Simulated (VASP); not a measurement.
Calculation: LDA (Ceperley-Alder, Perdew-Zunger) + U (Dudarev), VASP's LDA PAW potentials (set 64) (plane waves; VASP).

VASP input:

**INCAR**
```
! general
SYSTEM   = SnMoO3
PREC     = Accurate
ENCUT    = 400
LREAL    = F
LASPH    = T

! electronic loop
EDIFF    = 1E-6
NELM     = 100
ALGO     = Normal
LMAXMIX  = 4

! smearing
ISMEAR   = 0
SIGMA    = 0.05

! DFT+U
LDAU     = T
LDAUTYPE = 2
LDAUL    = -1 2 -1
LDAUU    = 0 7.0 0
LDAUJ    = 0 0 0

! ions
ISIF     = 2

! output
LWAVE    = F
LCHARG   = F
```

**POSCAR**
```
SnMoO3
1.0
  3.9145830000   0.0000000000   0.0000000000
  0.0000000000   3.9145830000   0.0000000000
  0.0000000000   0.0000000000   3.9145830000
Sn Mo O
1 1 3
direct
 -0.0012600000   0.0015800000  -0.0054310000
  0.4851340000   0.4996300000   0.5037880000
  0.0038850000   0.4971950000   0.5010600000
  0.5108890000   0.4991460000   0.0033030000
  0.5013520000   0.0024480000   0.4972800000
```

### KPOINTS
```
K-points
0
G
4 4 4
0 0 0
```

POTCAR, in this order: Sn_d Mo_sv O (LDA.64 set). Program: vasp_std.

Output of the run:

File OSZICAR:
```
       N       E                     dE             d eps       ncg     rms          rms(c)
DAV:   1     0.532874097534E+03    0.53287E+03   -0.21873E+04  2100   0.201E+03
DAV:   2     0.216629675236E+02   -0.51121E+03   -0.49788E+03  2142   0.572E+02
DAV:   3    -0.379010405353E+02   -0.59564E+02   -0.57834E+02  2255   0.175E+02
DAV:   4    -0.404765241335E+02   -0.25755E+01   -0.24596E+01  2328   0.366E+01
DAV:   5    -0.405692075278E+02   -0.92683E-01   -0.89604E-01  2508   0.618E+00    0.457E+01
DAV:   6    -0.336797013328E+02    0.68895E+01   -0.55986E+01  2536   0.542E+01    0.125E+01
DAV:   7    -0.331952248856E+02    0.48448E+00   -0.73525E+00  2143   0.191E+01    0.115E+01
DAV:   8    -0.331240086072E+02    0.71216E-01   -0.50447E-01  2136   0.542E+00    0.196E+00
DAV:   9    -0.331459930364E+02   -0.21984E-01   -0.90347E-02  2484   0.183E+00    0.121E+00
DAV:  10    -0.331487996782E+02   -0.28066E-02   -0.37226E-03  2193   0.404E-01    0.121E+00
DAV:  11    -0.331534406665E+02   -0.46410E-02   -0.13436E-03  2420   0.248E-01    0.124E+00
DAV:  12    -0.331139201025E+02    0.39521E-01   -0.10030E-01  2145   0.167E+00    0.761E-01
DAV:  13    -0.331217890714E+02   -0.78690E-02   -0.24966E-02  2362   0.113E+00    0.516E-01
DAV:  14    -0.331267022508E+02   -0.49132E-02   -0.13083E-02  2202   0.579E-01    0.432E-01
DAV:  15    -0.331337411737E+02   -0.70389E-02   -0.34139E-02  2100   0.798E-01    0.383E-01
DAV:  16    -0.331326289884E+02    0.11122E-02   -0.37544E-03  2441   0.482E-01    0.134E-01
DAV:  17    -0.331333886412E+02   -0.75965E-03   -0.25588E-03  2307   0.342E-01    0.179E-01
DAV:  18    -0.331334382366E+02   -0.49595E-04   -0.12695E-03  2188   0.198E-01    0.132E-01
DAV:  19    -0.331380815056E+02   -0.46433E-02   -0.94713E-03  2188   0.459E-01    0.622E-01
DAV:  20    -0.331335490896E+02    0.45324E-02   -0.59514E-03  2059   0.361E-01    0.220E-01
DAV:  21    -0.331331807669E+02    0.36832E-03   -0.16292E-03  2272   0.225E-01    0.568E-02
DAV:  22    -0.331331995004E+02   -0.18734E-04   -0.71854E-05  2404   0.531E-02    0.614E-02
DAV:  23    -0.331332171098E+02   -0.17609E-04   -0.20034E-05  2330   0.207E-02    0.814E-02
DAV:  24    -0.331331200096E+02    0.97100E-04   -0.33275E-04  2196   0.101E-01    0.442E-02
DAV:  25    -0.331331014559E+02    0.18554E-04   -0.78347E-05  2406   0.451E-02    0.257E-02
DAV:  26    -0.331330938831E+02    0.75728E-05   -0.57063E-05  2308   0.409E-02    0.761E-03
DAV:  27    -0.331330934589E+02    0.42422E-06   -0.52738E-06  1981   0.201E-02
   1 F= -.33133093E+02 E0= -.33128255E+02  d E =-.967658E-02
```

OUTCAR:
```
------------------------ aborting loop because EDIFF is reached ----------------------------------------
  FORCE on cell =-STRESS in cart. coord.  units (eV):
  Direction    XX          YY          ZZ          XY          YZ          ZX
  --------------------------------------------------------------------------------------
  Total        1.1145341      2.4307415      2.5675271     -0.0010587     -0.0020131      0.0365569
  in kB       29.7678469     64.9221420     68.5755184     -0.0282760     -0.0537678      0.9763891
  external PRESSURE =      54.4218358 kB  Pullay stress =       0.0000000 kB
  volume of cell :       59.99
      direct lattice vectors                 reciprocal lattice vectors
     3.914583000  0.000000000  0.000000000     0.255455051  0.000000000  0.000000000
     0.000000000  3.914583000  0.000000000     0.000000000  0.255455051  0.000000000
     0.000000000  0.000000000  3.914583000     0.000000000  0.000000000  0.255455051
 POSITION                                       TOTAL-FORCE (eV/Angst)
 -----------------------------------------------------------------------------------
      3.90965      0.00619      3.89332        -0.259344      0.007510      0.056855
      1.89910      1.95584      1.97212         1.943988      0.252847     -0.295276
      0.01521      1.94631      1.96144        -1.550160      0.059574      0.082989
      1.99992      1.95395      0.01293        -0.117819      0.007725      0.010853
      1.96258      0.00958      1.94664        -0.016666     -0.327656      0.144579
 -----------------------------------------------------------------------------------
    total drift:                               -0.000590      0.000052     -0.000222
  FREE ENERGIE OF THE ION-ELECTRON SYSTEM (eV)
  ---------------------------------------------------
  free  energy   TOTEN  =       -33.1330934589 eV

  energy  without entropy=      -33.1234168787  energy(sigma->0) =      -33.12825517
```
(Selected blocks of OUTCAR.)

At this cut-off the stress carries a Pulay error, which pulls relaxed volumes low.

The structure was generated: SnMoO3 was put into an ordered model structure, which need not be its known phase. The cell was not relaxed at this level, atoms are displaced from their ideal sites. The k-mesh is coarse (spacing up to 0.40 per Å, 2π included), so the numbers may not be converged in it. The run is one of a series of settings (LDAU = .TRUE., LDAUJ = 0 0 0, LDAUL = -1 2 -1, LDAUTYPE = 2, LDAUU = 0 7.0 0 against the base run), some of them coarse on purpose. The run is not spin-polarised: a magnetic state, which may lie lower with this large U on the open Mo 4d shell, was not tried. A gapless solution with U can also be a metastable orbital state.
